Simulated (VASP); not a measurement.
All values below come from PBE GGA, VASP's PBE PAW potentials (set 64) (plane waves; VASP).

A VASP calculation is set up with these files.

POSCAR:
```
In31SnP32
1.0
 11.9995217336   0.0000000000   0.0000000000
  0.0000000000  11.9995217336   0.0000000000
  0.0000000000   0.0000000000  11.9995217336
In P Sn
31 32 1
Direct
  0.5000000000   0.0000000000   0.0000000000
  0.7500000000   0.2500000000   0.0000000000
  0.7500000000   0.0000000000   0.2500000000
  0.0000000000   0.0000000000   0.0000000000
  0.2500000000   0.2500000000   0.0000000000
  0.5000000000   0.5000000000   0.0000000000
  0.7500000000   0.7500000000   0.0000000000
  0.2500000000   0.0000000000   0.2500000000
  0.5000000000   0.2500000000   0.2500000000
  0.7500000000   0.5000000000   0.2500000000
  0.5000000000   0.0000000000   0.5000000000
  0.7500000000   0.2500000000   0.5000000000
  0.7500000000   0.0000000000   0.7500000000
  0.0000000000   0.5000000000   0.0000000000
  0.2500000000   0.7500000000   0.0000000000
  0.0000000000   0.2500000000   0.2500000000
  0.2500000000   0.5000000000   0.2500000000
  0.5000000000   0.7500000000   0.2500000000
  0.0000000000   0.0000000000   0.5000000000
  0.2500000000   0.2500000000   0.5000000000
  0.7500000000   0.7500000000   0.5000000000
  0.2500000000   0.0000000000   0.7500000000
  0.5000000000   0.2500000000   0.7500000000
  0.7500000000   0.5000000000   0.7500000000
  0.0000000000   0.7500000000   0.2500000000
  0.0000000000   0.5000000000   0.5000000000
  0.2500000000   0.7500000000   0.5000000000
  0.0000000000   0.2500000000   0.7500000000
  0.2500000000   0.5000000000   0.7500000000
  0.5000000000   0.7500000000   0.7500000000
  0.0000000000   0.7500000000   0.7500000000
  0.6250000000   0.1250000000   0.1250000000
  0.8750000000   0.3750000000   0.1250000000
  0.8750000000   0.1250000000   0.3750000000
  0.1250000000   0.1250000000   0.1250000000
  0.3750000000   0.3750000000   0.1250000000
  0.6250000000   0.6250000000   0.1250000000
  0.8750000000   0.8750000000   0.1250000000
  0.3750000000   0.1250000000   0.3750000000
  0.6253970000   0.3789800000   0.3783840000
  0.8750000000   0.6250000000   0.3750000000
  0.6250000000   0.1250000000   0.6250000000
  0.8750000000   0.3750000000   0.6250000000
  0.8750000000   0.1250000000   0.8750000000
  0.1250000000   0.6250000000   0.1250000000
  0.3750000000   0.8750000000   0.1250000000
  0.1250000000   0.3750000000   0.3750000000
  0.3759010000   0.6266260000   0.3753440000
  0.6250000000   0.8750000000   0.3750000000
  0.1250000000   0.1250000000   0.6250000000
  0.3760340000   0.3789900000   0.6264110000
  0.6229730000   0.6215120000   0.6264810000
  0.8750000000   0.8750000000   0.6250000000
  0.3750000000   0.1250000000   0.8750000000
  0.6250000000   0.3750000000   0.8750000000
  0.8750000000   0.6250000000   0.8750000000
  0.1250000000   0.8750000000   0.3750000000
  0.1250000000   0.6250000000   0.6250000000
  0.3750000000   0.8750000000   0.6250000000
  0.1250000000   0.3750000000   0.8750000000
  0.3750000000   0.6250000000   0.8750000000
  0.6250000000   0.8750000000   0.8750000000
  0.1250000000   0.8750000000   0.8750000000
  0.4995470000   0.4976530000   0.5032850000
```

**INCAR**
```
# general
SYSTEM  = In31SnP32
PREC    = Normal
ENCUT   = 400
LREAL   = Auto   # projection in real space or not
LASPH   = .TRUE.
ISYM    = 0
NELECT  = 258.0

# electronic loop
EDIFF   = 1E-5
NELM    = 100   # most electronic steps
NELMIN  = 4
ALGO    = Fast   # Davidson, then RMM-DIIS
LMAXMIX = 4   # l cut-off of mixed one-centre charges

# smearing
ISMEAR  = 0   # Gaussian
SIGMA   = 0.05   # width (eV)

# functional
GGA     = PE   # PBE

# ions
IBRION  = 2   # conjugate gradients
NSW     = 60   # most ionic steps
ISIF    = 2   # forces and stress, cell fixed
EDIFFG  = -0.03   # ionic stop

# output
LWAVE   = .TRUE.
LCHARG  = .FALSE.
```

File KPOINTS:
```
Automatic mesh
0
Gamma
1 1 1
0 0 0
```

POTCAR, in this order: In P Sn (PBE.64 set). Program: vasp_gam.

The run wrote:

**OSZICAR**
```
...
       N       E                     dE             d eps       ncg     rms          rms(c)
DAV:   1    -0.260865098234E+03   -0.56440E-01   -0.15826E+00   376   0.205E+00    0.780E-01
RMM:   2    -0.260874986145E+03   -0.98879E-02   -0.13177E-01   324   0.678E-01    0.199E-01
RMM:   3    -0.260876874325E+03   -0.18882E-02   -0.25497E-02   343   0.320E-01    0.140E-01
RMM:   4    -0.260876741239E+03    0.13309E-03   -0.43003E-03   334   0.136E-01    0.502E-02
RMM:   5    -0.260876854000E+03   -0.11276E-03   -0.12147E-03   375   0.656E-02    0.379E-02
RMM:   6    -0.260876869205E+03   -0.15205E-04   -0.24147E-04   324   0.282E-02    0.251E-02
RMM:   7    -0.260876871995E+03   -0.27897E-05   -0.43077E-05   247   0.130E-02
   2 F= -.26087687E+03 E0= -.26087687E+03  d E =-.682063E-01
       N       E                     dE             d eps       ncg     rms          rms(c)
DAV:   1    -0.260882092969E+03   -0.52238E-02   -0.26232E-01   360   0.834E-01    0.316E-01
RMM:   2    -0.260883707206E+03   -0.16142E-02   -0.21534E-02   324   0.276E-01    0.799E-02
RMM:   3    -0.260884017859E+03   -0.31065E-03   -0.41930E-03   346   0.130E-01    0.568E-02
RMM:   4    -0.260883994595E+03    0.23264E-04   -0.68720E-04   331   0.547E-02    0.185E-02
RMM:   5    -0.260884012903E+03   -0.18308E-04   -0.19764E-04   344   0.267E-02    0.134E-02
RMM:   6    -0.260884014851E+03   -0.19480E-05   -0.37915E-05   231   0.116E-02
   3 F= -.26088401E+03 E0= -.26088401E+03  d E =-.753491E-01
       N       E                     dE             d eps       ncg     rms          rms(c)
DAV:   1    -0.260884071216E+03   -0.58313E-04   -0.30160E-03   384   0.892E-02    0.366E-02
RMM:   2    -0.260884088941E+03   -0.17724E-04   -0.24365E-04   320   0.296E-02    0.909E-03
RMM:   3    -0.260884092378E+03   -0.34371E-05   -0.48045E-05   248   0.141E-02    0.544E-03
RMM:   4    -0.260884092437E+03   -0.59585E-07   -0.88200E-06   198   0.608E-03
   4 F= -.26088409E+03 E0= -.26088409E+03  d E =-.754267E-01
       N       E                     dE             d eps       ncg     rms          rms(c)
DAV:   1    -0.260887917320E+03   -0.38249E-02   -0.94545E-02   360   0.538E-01    0.187E-01
RMM:   2    -0.260888425079E+03   -0.50776E-03   -0.69805E-03   324   0.171E-01    0.439E-02
RMM:   3    -0.260888536308E+03   -0.11123E-03   -0.14122E-03   337   0.809E-02    0.407E-02
RMM:   4    -0.260888525890E+03    0.10418E-04   -0.20628E-04   330   0.341E-02    0.196E-02
RMM:   5    -0.260888528435E+03   -0.25451E-05   -0.74351E-05   309   0.175E-02
   5 F= -.26088853E+03 E0= -.26088853E+03  d E =-.443600E-02
       N       E                     dE             d eps       ncg     rms          rms(c)
DAV:   1    -0.260889462290E+03   -0.93640E-03   -0.15919E-01   344   0.698E-01    0.242E-01
RMM:   2    -0.260890344773E+03   -0.88248E-03   -0.11957E-02   324   0.224E-01    0.570E-02
RMM:   3    -0.260890539421E+03   -0.19465E-03   -0.24185E-03   337   0.106E-01    0.547E-02
RMM:   4    -0.260890522358E+03    0.17063E-04   -0.35882E-04   331   0.448E-02    0.262E-02
RMM:   5    -0.260890527350E+03   -0.49922E-05   -0.12767E-04   323   0.231E-02    0.917E-03
RMM:   6    -0.260890527855E+03   -0.50444E-06   -0.37028E-05   231   0.115E-02
   6 F= -.26089053E+03 E0= -.26089053E+03  d E =-.643542E-02
       N       E                     dE             d eps       ncg     rms          rms(c)
DAV:   1    -0.260892001988E+03   -0.14746E-02   -0.79917E-02   360   0.493E-01    0.159E-01
RMM:   2    -0.260892425976E+03   -0.42399E-03   -0.53789E-03   324   0.152E-01    0.344E-02
RMM:   3    -0.260892527140E+03   -0.10116E-03   -0.11067E-03   338   0.726E-02    0.382E-02
RMM:   4    -0.260892527173E+03   -0.33810E-07   -0.15779E-04   329   0.304E-02    0.246E-02
RMM:   5    -0.260892526890E+03    0.28387E-06   -0.75357E-05   316   0.168E-02
   7 F= -.26089253E+03 E0= -.26089253E+03  d E =-.199903E-02
       N       E                     dE             d eps       ncg     rms          rms(c)
DAV:   1    -0.260892288855E+03    0.23832E-03   -0.10654E-01   344   0.570E-01    0.185E-01
RMM:   2    -0.260892866488E+03   -0.57763E-03   -0.73734E-03   324   0.178E-01    0.404E-02
RMM:   3    -0.260893014730E+03   -0.14824E-03   -0.15745E-03   341   0.856E-02    0.454E-02
RMM:   4    -0.260893016137E+03   -0.14063E-05   -0.22397E-04   337   0.358E-02    0.305E-02
RMM:   5    -0.260893016399E+03   -0.26202E-06   -0.11820E-04   321   0.204E-02    0.110E-02
RMM:   6    -0.260893014028E+03    0.23708E-05   -0.17731E-05   199   0.966E-03
   8 F= -.26089301E+03 E0= -.26089301E+03  d E =-.248617E-02
       N       E                     dE             d eps       ncg     rms          rms(c)
DAV:   1    -0.260893050203E+03   -0.33805E-04   -0.79600E-03   360   0.155E-01    0.492E-02
RMM:   2    -0.260893088674E+03   -0.38471E-04   -0.49690E-04   324   0.469E-02    0.106E-02
RMM:   3    -0.260893096958E+03   -0.82839E-05   -0.97189E-05   327   0.220E-02    0.101E-02
RMM:   4    -0.260893096845E+03    0.11295E-06   -0.14704E-05   193   0.937E-03
   9 F= -.26089310E+03 E0= -.26089310E+03  d E =-.256899E-02
       N       E                     dE             d eps       ncg     rms          rms(c)
DAV:   1    -0.260894104505E+03   -0.10075E-02   -0.52068E-02   360   0.405E-01    0.127E-01
RMM:   2    -0.260894358095E+03   -0.25359E-03   -0.33136E-03   324   0.123E-01    0.302E-02
RMM:   3    -0.260894427361E+03   -0.69266E-04   -0.75819E-04   352   0.590E-02    0.324E-02
RMM:   4    -0.260894422577E+03    0.47832E-05   -0.86038E-05   307   0.232E-02
  10 F= -.26089442E+03 E0= -.26089442E+03  d E =-.132573E-02
       N       E                     dE             d eps       ncg     rms          rms(c)
DAV:   1    -0.260894446842E+03   -0.19481E-04   -0.15146E-02   376   0.218E-01    0.708E-02
RMM:   2    -0.260894511903E+03   -0.65062E-04   -0.94802E-04   324   0.660E-02    0.185E-02
RMM:   3    -0.260894536529E+03   -0.24626E-04   -0.26231E-04   359   0.331E-02    0.189E-02
RMM:   4    -0.260894535462E+03    0.10672E-05   -0.27407E-05   209   0.127E-02
  11 F= -.26089454E+03 E0= -.26089454E+03  d E =-.143862E-02
       N       E                     dE             d eps       ncg     rms          rms(c)
DAV:   1    -0.260894828005E+03   -0.29148E-03   -0.73315E-02   344   0.477E-01    0.159E-01
RMM:   2    -0.260895203512E+03   -0.37551E-03   -0.49366E-03   324   0.149E-01    0.367E-02
RMM:   3    -0.260895300057E+03   -0.96545E-04   -0.10910E-03   347   0.714E-02    0.377E-02
RMM:   4    -0.260895293599E+03    0.64589E-05   -0.13369E-04   327   0.289E-02    0.191E-02
RMM:   5    -0.260895295046E+03   -0.14477E-05   -0.62680E-05   308   0.160E-02
  12 F= -.26089530E+03 E0= -.26089530E+03  d E =-.759584E-03
       N       E                     dE             d eps       ncg     rms          rms(c)
DAV:   1    -0.260895294226E+03   -0.62795E-06   -0.30226E-05   312   0.111E-02    0.627E-03
RMM:   2    -0.260895294489E+03   -0.26216E-06   -0.78967E-06   183   0.561E-03    0.326E-03
RMM:   3    -0.260895294685E+03   -0.19631E-06   -0.20690E-06   162   0.301E-03    0.223E-03
RMM:   4    -0.260895294728E+03   -0.42972E-07   -0.28216E-07    87   0.179E-03
  13 F= -.26089529E+03 E0= -.26089529E+03  d E =-.759266E-03
       N       E                     dE             d eps       ncg     rms          rms(c)
DAV:   1    -0.260895561632E+03   -0.26695E-03   -0.40201E-02   344   0.350E-01    0.124E-01
RMM:   2    -0.260895802777E+03   -0.24115E-03   -0.30114E-03   324   0.113E-01    0.278E-02
RMM:   3    -0.260895858104E+03   -0.55327E-04   -0.63071E-04   350   0.532E-02    0.273E-02
RMM:   4    -0.260895852549E+03    0.55545E-05   -0.73842E-05   310   0.214E-02
  14 F= -.26089585E+03 E0= -.26089585E+03  d E =-.557821E-03
```

File OUTCAR:
```
------------------------ aborting loop because EDIFF is reached ----------------------------------------
  FORCE on cell =-STRESS in cart. coord.  units (eV):
  Direction    XX          YY          ZZ          XY          YZ          ZX
  --------------------------------------------------------------------------------------
  Total       20.7039459     20.6641356     20.7037107      0.0012310     -0.0487569     -0.0024632
  in kB       19.1987033     19.1617873     19.1984852      0.0011415     -0.0452121     -0.0022841
  external PRESSURE =      19.1863252 kB  Pullay stress =       0.0000000 kB
  volume of cell :     1727.79
      direct lattice vectors                 reciprocal lattice vectors
    11.999521734  0.000000000  0.000000000     0.083336655  0.000000000  0.000000000
     0.000000000 11.999521734  0.000000000     0.000000000  0.083336655  0.000000000
     0.000000000  0.000000000 11.999521734     0.000000000  0.000000000  0.083336655
  FREE ENERGIE OF THE ION-ELECTRON SYSTEM (eV)
  ---------------------------------------------------
  free  energy   TOTEN  =      -260.8958525494 eV

  energy  without entropy=     -260.8958525494  energy(sigma->0) =     -260.89585255

 reached required accuracy - stopping structural energy minimisation
```
(Selected blocks of OUTCAR.)

**CONTCAR**
```
In31SnP32
   1.00000000000000
    11.9995217336000000    0.0000000000000000    0.0000000000000000
     0.0000000000000000   11.9995217336000000    0.0000000000000000
     0.0000000000000000    0.0000000000000000   11.9995217336000000
  In              P               Sn
    31    32     1
Direct
     0.4999434502557522    0.0002136396901479    0.0003498737544338
     0.7503745858970818    0.2495397789793997    0.0007857471713969
     0.7505099898376780    0.0005316683232102    0.2497831949441466
     0.9999821234025710    0.0000090450249699    0.0000030938023394
     0.2497257239812390    0.2493821361633920    0.9997878799299029
     0.4999519150501014    0.4999585293409747    0.0002161490725323
     0.7503740232524803    0.7503670597792422    0.9994193790722464
     0.2496318834919766    0.9998288427863173    0.2496689759929372
     0.4983229016998933    0.2494133468356322    0.2496144516660485
     0.7504902247144259    0.5019541625849256    0.2496059692946175
     0.5001072626963313    0.0001267721122244    0.5000580255509677
     0.7506035985058420    0.2494808598978510    0.5019724872626860
     0.7503165787954091    0.9996156977902971    0.7504490497380654
     0.9997757398652577    0.4998863499430076    0.0004230981512777
     0.2496144180352647    0.7505444731242170    0.0008501378456649
     0.9994501861709216    0.2495484513762060    0.2496230408934632
     0.2494690013176535    0.4982190921493932    0.2494267213373403
     0.5019661749509327    0.7506418093767288    0.2495818272073510
     0.9996792040368725    0.0000382436430231    0.4999219305621468
     0.2492915664439844    0.2493638056263195    0.4983970722013153
     0.7506326480812532    0.7506095877439131    0.4983583685993306
     0.2496448069452551    0.0005169270227872    0.7504828451403505
     0.5018120668545828    0.2493458628385698    0.7508021279105648
     0.7507374509869799    0.4981006774002277    0.7508446620630191
     0.0005909898477933    0.7505836527198118    0.2498237101826109
     0.0001355857438904    0.5000677670573107    0.4999882865381008
     0.2493757603862901    0.7509186814038212    0.5018412045529206
     0.0006380036030629    0.2495813957917756    0.7505199802972121
     0.2491014433374477    0.5018814964271566    0.7508840380748533
     0.4980968456263927    0.7507791291491334    0.7508675669427881
     0.9994172539806175    0.7505201655077425    0.7502760484658021
     0.6248918915608630    0.1255037345018518    0.1258382093564773
     0.8742716906931409    0.3751854392571179    0.1259202172683096
     0.8744195209586199    0.1257539966540181    0.3752265088631478
     0.1249045498957033    0.1249478768479649    0.1250052961404734
     0.3750096367960878    0.3747742334854569    0.1245246424868310
     0.6252245306514743    0.6252934634396341    0.1243290405718652
     0.8750928300675780    0.8750465477249888    0.1249654389620509
     0.3749948746176234    0.1245193041909342    0.3751404612947869
     0.6236754711524252    0.3764061787963294    0.3764502543065224
     0.8757392745803416    0.6253408335393040    0.3749758996471971
     0.6251755178807173    0.1243752911998455    0.6252421112330752
     0.8758482851642754    0.3748786370683842    0.6253649287743718
     0.8750117005003574    0.1249733125542773    0.8751894112495902
     0.1254524922901077    0.6248758416973949    0.1257974329759777
     0.3751987852882567    0.8746136248838138    0.1258907787528766
     0.1244128789563077    0.3747926298960610    0.3748480231658614
     0.3762228015196614    0.6237920753025564    0.3763368866190013
     0.6253391654702862    0.8757495733853755    0.3750368662692257
     0.1255172682886452    0.1253577317330552    0.6248071838367569
     0.3761218810177099    0.3763455063189637    0.6240233918090348
     0.6237052202791539    0.6237402424085022    0.6239920376241939
     0.8742983774058810    0.8746165320374738    0.6248866554638274
     0.3751243440213326    0.1256221139139559    0.8746522082176806
     0.6251909532966629    0.3747390432948788    0.8758757145175260
     0.8745766225255337    0.6248603668873900    0.8744323121792889
     0.1256692569862024    0.8748377441616929    0.3751857503830015
     0.1242805037078171    0.6254305413054129    0.6252145389917169
     0.3749111089180206    0.8758354062407964    0.6252416299595419
     0.1256398786399366    0.3750468398136868    0.8749790614658202
     0.3746691302336573    0.6251799903072297    0.8759071393243384
     0.6247603261504686    0.8746425451730135    0.8745789688384703
     0.1249573865655904    0.8750549227272368    0.8751296485192610
     0.4997804361243231    0.5000597716416777    0.5002894067134570
```

File OUTCAR:
```
 val. band max:        3.5759421307   @ k =   0.0000   0.0000   0.0000

 cond. band min:       4.4220817608   @ k =   0.0000   0.0000   0.0000


 Fermi energy:         3.8359160299

 k-point     1 :       0.0000    0.0000    0.0000
  band No.  band energies     occupation
      1      -7.8624      2.00000
      2      -7.3361      2.00000
      3      -7.0439      2.00000
      4      -7.0432      2.00000
      5      -7.0426      2.00000
      6      -7.0046      2.00000
      7      -7.0037      2.00000
      8      -6.6763      2.00000
      9      -6.5806      2.00000
     10      -6.5805      2.00000
     11      -6.5797      2.00000
     12      -6.4646      2.00000
     13      -6.4635      2.00000
     14      -6.4627      2.00000
     15      -6.4620      2.00000
     16      -6.4608      2.00000
     17      -6.4601      2.00000
     18      -6.4486      2.00000
     19      -6.4477      2.00000
     20      -6.3799      2.00000
     21      -6.3778      2.00000
     22      -6.3763      2.00000
     23      -6.3711      2.00000
     24      -5.9086      2.00000
     25      -5.9074      2.00000
     26      -5.9071      2.00000
     27      -5.7869      2.00000
     28      -5.7847      2.00000
     29      -5.7833      2.00000
     30      -5.7816      2.00000
     31      -5.7808      2.00000
     32      -5.7805      2.00000
     33      -3.2393      2.00000
     34      -2.1679      2.00000
     35      -2.1677      2.00000
     36      -2.1234      2.00000
     37      -2.1026      2.00000
     38      -2.1020      2.00000
     39      -2.1007      2.00000
     40      -2.0308      2.00000
     41      -2.0152      2.00000
     42      -2.0147      2.00000
     43      -2.0132      2.00000
     44      -1.9974      2.00000
     45      -1.9965      2.00000
     46      -1.5119      2.00000
     47      -1.3357      2.00000
     48      -1.3348      2.00000
     49      -1.3342      2.00000
     50      -1.2924      2.00000
     51      -1.2918      2.00000
...
```

The cell is charged, with a uniform compensating background. The supercell is sampled at Γ alone, which is coarse: total energies, pressure and levels can be off, energies of defects by several tenths of an eV. Unless said otherwise, spin-orbit coupling is left out, though it shifts the bands of the heavy elements here.

The cell is a supercell with a defect, built from InP (zinc blende): Sn_In, charge -1. Sn brings one valence electron more than In, and the charge adds another. This pair fills a level above the host's valence bands, so the "val. band max" in OUTCAR is that level, not the host's valence-band edge, and its distance to the "cond. band min" isn't the band gap of InP. The run is not spin-polarised, so no state with unpaired spins was tried.
